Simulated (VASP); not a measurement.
Calculation: modified Becke-Johnson potential (mBJ), VASP's PBE PAW potentials (set 64) (plane waves; VASP).

The input files of a VASP run:

**KPOINTS**
```
Automatic mesh
0
Gamma
4 4 4
0 0 0
```

**POSCAR**
```
Ga4In4P8
5.7379150
 -0.0002494324   0.9999999172   0.9984236787
  0.9999999172  -0.0002494324   0.9984236787
  0.9997504848   0.9997504848   0.0000000000
In P Ga
4 8 4
Direct
  0.9994109734   0.0007049528   0.9999420369
  0.9995442165   0.4995442165   0.0004557835
  0.9995442165   0.4995442165   0.5004557835
  0.5007049528   0.4994109734   0.4999420369
  0.1352654979   0.1146273876   0.1355576626
  0.1352654979   0.1146273876   0.6145494519
  0.1416590788   0.6194061645   0.1194673784
  0.1194061645   0.6416590788   0.6194673784
  0.6102961414   0.1300832631   0.1298102978
  0.6300832631   0.1102961414   0.6298102978
  0.6146273876   0.6352654979   0.1145494519
  0.6146273876   0.6352654979   0.6355576626
  0.0007572418   0.9996669585   0.4997878998
  0.4995705109   0.9995705109   0.0004294891
  0.4995705109   0.9995705109   0.5004294891
  0.4996669585   0.5007572418   0.9997878998
```

**INCAR**
```
SYSTEM = Ga4In4P8
PREC = Accurate
ENCUT = 400
EDIFF = 1E-6
NELM = 200
ALGO = Normal
LREAL = Auto
LASPH = .TRUE.
ISMEAR = 0
SIGMA = 0.05
METAGGA = MBJ
LMIXTAU = .TRUE.
LMAXMIX = 4
LWAVE = .FALSE.
LCHARG = .FALSE.
ISIF = 0
```

POTCAR, in this order: In_d P Ga_d (PBE.64 set). Program: vasp_std. Read from the step before: WAVECAR.

What VASP printed:

### OUTCAR
```
 ion  position               nearest neighbor table
   1  0.999  0.001  1.000-   7 2.53   5 2.55   6 2.55   9 2.58
   2  1.000  0.500  0.000-   8 2.52   7 2.52   5 2.55  11 2.55
   3  1.000  0.500  0.500-   7 2.52   8 2.52   6 2.55  12 2.55
   4  0.501  0.499  0.500-   8 2.53  12 2.55  11 2.55  10 2.58
   5  0.135  0.115  0.136-  13 2.41  14 2.41   2 2.55   1 2.55
   6  0.135  0.115  0.615-  13 2.41  15 2.41   3 2.55   1 2.55
   7  0.142  0.619  0.119-  16 2.37   3 2.52   2 2.52   1 2.53
   8  0.119  0.642  0.619-  13 2.37   2 2.52   3 2.52   4 2.53
   9  0.610  0.130  0.130-  15 2.46  14 2.46  16 2.46   1 2.58
  10  0.630  0.110  0.630-  14 2.46  15 2.46  13 2.46   4 2.58
  11  0.615  0.635  0.115-  16 2.41  14 2.41   2 2.55   4 2.55
  12  0.615  0.635  0.636-  16 2.41  15 2.41   3 2.55   4 2.55
  13  0.001  1.000  0.500-   8 2.37   5 2.41   6 2.41  10 2.46
  14  0.500  1.000  0.000-   5 2.41  11 2.41  10 2.46   9 2.46
  15  0.500  1.000  0.500-   6 2.41  12 2.41   9 2.46  10 2.46
  16  0.500  0.501  1.000-   7 2.37  12 2.41  11 2.41   9 2.46
  LATTYP: Found a body centered orthorhombic cell.
 ALAT       =     8.1126124877
 B/A-ratio  =     1.0004989892
 C/A-ratio  =     1.4123367068
 Subroutine PRICEL returns:
 Original cell was already a primitive cell.
 Subroutine GETGRP returns: Found  4 space group operations
The static configuration has the point symmetry C_1h.
 The point group associated with its full space group is C_2v.
The dynamic configuration has the point symmetry C_1h.
 Subroutine INISYM returns: Found  4 space group operations
 Subroutine IBZKPT returns following result:
 Found     18 irreducible k-points:

 Following reciprocal coordinates:
            Coordinates               Weight
  0.000000  0.000000  0.000000      1.000000
  0.250000  0.000000  0.000000      4.000000
  0.500000  0.000000  0.000000      2.000000
  0.250000  0.250000  0.000000      2.000000
  0.500000  0.250000  0.000000      4.000000
 -0.250000  0.250000  0.000000      2.000000
  0.500000  0.500000  0.000000      1.000000
...
```

OSZICAR:
```
       N       E                     dE             d eps       ncg     rms          rms(c)
DAV:   1     0.175441870472E+04    0.17544E+04   -0.10791E+01  4136   0.226E+01    0.421E+00
DAV:   2     0.175299955183E+04   -0.14192E+01   -0.13724E+01  3096   0.161E+01    0.870E+00
DAV:   3     0.175371489701E+04    0.71535E+00   -0.83060E-01  3732   0.435E+00    0.796E+00
DAV:   4     0.175402527430E+04    0.31038E+00   -0.54409E-02  4078   0.928E-01    0.792E+00
DAV:   5     0.175481205882E+04    0.78678E+00   -0.19948E-02  3436   0.638E-01    0.677E+00
DAV:   6     0.176074207924E+04    0.59300E+01   -0.15310E+00  3280   0.391E+00    0.373E+00
DAV:   7     0.176083723828E+04    0.95159E-01   -0.22742E-01  3506   0.175E+00    0.334E+00
DAV:   8     0.176084935511E+04    0.12117E-01   -0.86198E-03  4236   0.367E-01    0.344E+00
DAV:   9     0.176097264485E+04    0.12329E+00   -0.18791E-03  3932   0.315E-01    0.326E+00
DAV:  10     0.176101606169E+04    0.43417E-01   -0.85387E-03  3716   0.369E-01    0.237E+00
DAV:  11     0.176088538160E+04   -0.13068E+00   -0.60115E-02  4226   0.803E-01    0.645E-01
DAV:  12     0.176099360456E+04    0.10822E+00   -0.10213E-02  3424   0.490E-01    0.623E-01
DAV:  13     0.176112980741E+04    0.13620E+00   -0.24736E-03  3624   0.297E-01    0.731E-01
DAV:  14     0.176102406190E+04   -0.10575E+00   -0.52631E-03  3518   0.401E-01    0.323E-01
DAV:  15     0.176101159458E+04   -0.12467E-01   -0.77042E-04  4120   0.111E-01    0.275E-01
DAV:  16     0.176098710413E+04   -0.24490E-01   -0.12476E-04  3556   0.645E-02    0.236E-01
DAV:  17     0.176094256862E+04   -0.44536E-01   -0.28521E-04  3534   0.584E-02    0.157E-01
DAV:  18     0.176092815378E+04   -0.14415E-01   -0.29481E-04  3444   0.483E-02    0.119E-01
DAV:  19     0.176093385366E+04    0.56999E-02   -0.42626E-05  3234   0.246E-02    0.113E-01
DAV:  20     0.176093400256E+04    0.14890E-03   -0.50045E-06  2842   0.899E-03    0.100E-01
DAV:  21     0.176093460650E+04    0.60394E-03   -0.54514E-06  2632   0.136E-02    0.793E-02
DAV:  22     0.176093255815E+04   -0.20483E-02   -0.43394E-06  2788   0.106E-02    0.587E-02
DAV:  23     0.176093071291E+04   -0.18452E-02   -0.24167E-06  2470   0.557E-03    0.511E-02
DAV:  24     0.176092893732E+04   -0.17756E-02   -0.12294E-06  1964   0.510E-03    0.372E-02
DAV:  25     0.176092940628E+04    0.46896E-03   -0.69422E-07  1952   0.477E-03    0.197E-02
DAV:  26     0.176093118565E+04    0.17794E-02   -0.34762E-07  1854   0.392E-03    0.973E-03
DAV:  27     0.176093199699E+04    0.81133E-03   -0.25932E-07  1812   0.248E-03    0.706E-03
DAV:  28     0.176093221192E+04    0.21493E-03   -0.11602E-07  1788   0.177E-03    0.573E-03
DAV:  29     0.176093225481E+04    0.42891E-04   -0.71863E-08  1764   0.140E-03    0.575E-03
DAV:  30     0.176093285006E+04    0.59526E-03   -0.57987E-08  1782   0.170E-03    0.363E-03
DAV:  31     0.176093288494E+04    0.34873E-04   -0.11048E-07  1776   0.159E-03    0.213E-03
DAV:  32     0.176093323468E+04    0.34974E-03   -0.67415E-08  1776   0.139E-03    0.210E-03
DAV:  33     0.176093348908E+04    0.25440E-03   -0.36952E-08  1776   0.855E-04    0.223E-03
DAV:  34     0.176093355509E+04    0.66011E-04   -0.23380E-08  1776   0.778E-04    0.240E-03
DAV:  35     0.176093355099E+04   -0.40916E-05   -0.17412E-08  1776   0.561E-04    0.294E-03
DAV:  36     0.176093374233E+04    0.19133E-03   -0.13816E-08  1776   0.590E-04    0.246E-03
DAV:  37     0.176093391043E+04    0.16810E-03   -0.11067E-08  1776   0.466E-04    0.175E-03
DAV:  38     0.176093394496E+04    0.34528E-04   -0.85802E-09  1776   0.513E-04    0.116E-03
DAV:  39     0.176093392691E+04   -0.18047E-04   -0.60931E-09  1782   0.343E-04    0.111E-03
DAV:  40     0.176093393316E+04    0.62536E-05   -0.48321E-09  1776   0.313E-04    0.133E-03
DAV:  41     0.176093399739E+04    0.64223E-04   -0.39622E-09  1782   0.289E-04    0.135E-03
DAV:  42     0.176093398976E+04   -0.76277E-05   -0.33427E-09  1776   0.312E-04    0.109E-03
DAV:  43     0.176093400817E+04    0.18410E-04   -0.26995E-09  1764   0.267E-04    0.379E-04
DAV:  44     0.176093399834E+04   -0.98274E-05   -0.20730E-09  1776   0.280E-04    0.161E-04
DAV:  45     0.176093397673E+04   -0.21609E-04   -0.16438E-09  1746   0.213E-04    0.163E-04
DAV:  46     0.176093394630E+04   -0.30433E-04   -0.13228E-09  1740   0.192E-04    0.320E-04
DAV:  47     0.176093393322E+04   -0.13075E-04   -0.11582E-09  1740   0.154E-04    0.378E-04
DAV:  48     0.176093393156E+04   -0.16662E-05   -0.89332E-10  1740   0.138E-04    0.447E-04
DAV:  49     0.176093393868E+04    0.71223E-05   -0.69810E-10  1746   0.123E-04    0.530E-04
DAV:  50     0.176093393983E+04    0.11460E-05   -0.57235E-10  1746   0.116E-04    0.571E-04
DAV:  51     0.176093392172E+04   -0.18106E-04   -0.47006E-10  1746   0.106E-04    0.576E-04
DAV:  52     0.176093391717E+04   -0.45540E-05   -0.39339E-10  1734   0.996E-05    0.596E-04
DAV:  53     0.176093391372E+04   -0.34414E-05   -0.34308E-10  1728   0.799E-05    0.556E-04
DAV:  54     0.176093390763E+04   -0.60977E-05   -0.30649E-10  1728   0.741E-05    0.484E-04
DAV:  55     0.176093390971E+04    0.20876E-05   -0.26698E-10  1728   0.812E-05    0.460E-04
DAV:  56     0.176093390948E+04   -0.23077E-06   -0.18599E-10  1728   0.683E-05
   1 F= 0.17609339E+04 E0= 0.17609339E+04  d E =-.414450E-15
```

### OUTCAR
```
------------------------ aborting loop because EDIFF is reached ----------------------------------------
  volume of cell :      377.23
      direct lattice vectors                 reciprocal lattice vectors
    -0.001431222  5.737914525  5.728870202    -0.087117944  0.087117944  0.087277244
     5.737914525 -0.001431222  5.728870202     0.087117944 -0.087117944  0.087277244
     5.736483303  5.736483303  0.000000000     0.087161415  0.087161415 -0.087277244
 POSITION                                       TOTAL-FORCE (eV/Angst)
 -----------------------------------------------------------------------------------
      5.73877     11.47068      5.72953        -0.198162      0.198162      0.043258
      2.86753      5.73720      8.58808        -0.000000     -0.000000      0.274343
      5.73577      8.60544      8.58808        -0.000000     -0.000000      0.274343
      5.73277      5.74020      5.72953         0.198162     -0.198162      0.043258
      1.43515      1.55360      1.43160        -0.022329     -0.087344      0.029018
      4.18288      4.30133      1.43160         0.087344      0.022329      0.029018
      4.23922      1.49726      4.36004         0.022123     -0.022123      0.052614
      7.23518      4.23779      4.36004        -0.022123      0.022123      0.052614
      1.49019      4.24630      4.24154        -0.075418      0.075418      0.107108
      4.24486      7.22810      4.24154         0.075418     -0.075418      0.107108
      4.30133      4.18288      7.16047         0.022329      0.087344      0.029018
      7.29009      7.17164      7.16047        -0.087344     -0.022329      0.029018
      8.60303      2.86994      5.73130        -0.705937      0.705937      0.046520
      5.73720      2.86753      8.58838         0.000000      0.000000     -0.581879
      8.60544      5.73577      8.58838         0.000000      0.000000     -0.581879
      8.60785      8.60160      5.73130         0.705937     -0.705937      0.046520
 -----------------------------------------------------------------------------------
    total drift:                                0.001326      0.001326     -0.747413
  FREE ENERGIE OF THE ION-ELECTRON SYSTEM (eV)
  ---------------------------------------------------
  free  energy   TOTEN  =      1760.9339094837 eV

  energy  without entropy=     1760.9339094837  energy(sigma->0) =     1760.93390948

     CMBJ =    1.0000

     CMBJA=   -0.0120

     CMBJB=    1.0230

     CMBJE=    0.5000

    CMBJ =    1.2178
```
(Selected blocks of OUTCAR.)

**OUTCAR**
```
 val. band max:        4.5060650538   @ k =   0.0000   0.0000   0.0000

 cond. band min:       6.1341678491   @ k =   0.0000   0.0000   0.0000


 Fermi energy:         4.7706567115

 k-point     1 :       0.0000    0.0000    0.0000
  band No.  band energies     occupation
      1     -10.3134      2.00000
      2     -10.3115      2.00000
      3     -10.3072      2.00000
      4     -10.3017      2.00000
      5     -10.2755      2.00000
      6     -10.2604      2.00000
      7     -10.2517      2.00000
      8     -10.2503      2.00000
      9     -10.2254      2.00000
     10     -10.2144      2.00000
     11     -10.2124      2.00000
     12     -10.2066      2.00000
     13     -10.1786      2.00000
     14     -10.1720      2.00000
     15     -10.1604      2.00000
     16     -10.1519      2.00000
     17     -10.1151      2.00000
     18     -10.1147      2.00000
     19     -10.1046      2.00000
     20     -10.1031      2.00000
     21     -10.0286      2.00000
     22      -9.9963      2.00000
     23      -9.9705      2.00000
     24      -9.9484      2.00000
     25      -9.9440      2.00000
     26      -9.9073      2.00000
     27      -9.8867      2.00000
     28      -9.8715      2.00000
     29      -9.8640      2.00000
     30      -9.8514      2.00000
     31      -9.8413      2.00000
     32      -9.8332      2.00000
     33      -9.7861      2.00000
     34      -9.7649      2.00000
     35      -9.7558      2.00000
     36      -9.7385      2.00000
     37      -9.7368      2.00000
     38      -9.7295      2.00000
     39      -9.7143      2.00000
     40      -9.6846      2.00000
     41      -7.0486      2.00000
     42      -5.4085      2.00000
     43      -5.3607      2.00000
     44      -5.3342      2.00000
     45      -5.3194      2.00000
     46      -4.6612      2.00000
     47      -4.6492      2.00000
     48      -4.6371      2.00000
     49      -1.6147      2.00000
     50      -1.4561      2.00000
     51      -1.2773      2.00000
...
```

mBJ is a potential without an energy functional, so only the levels count. Unless said otherwise, spin-orbit coupling is left out, though it shifts the bands of the heavy elements here.

The cell's shape comes from a PBE relaxation.
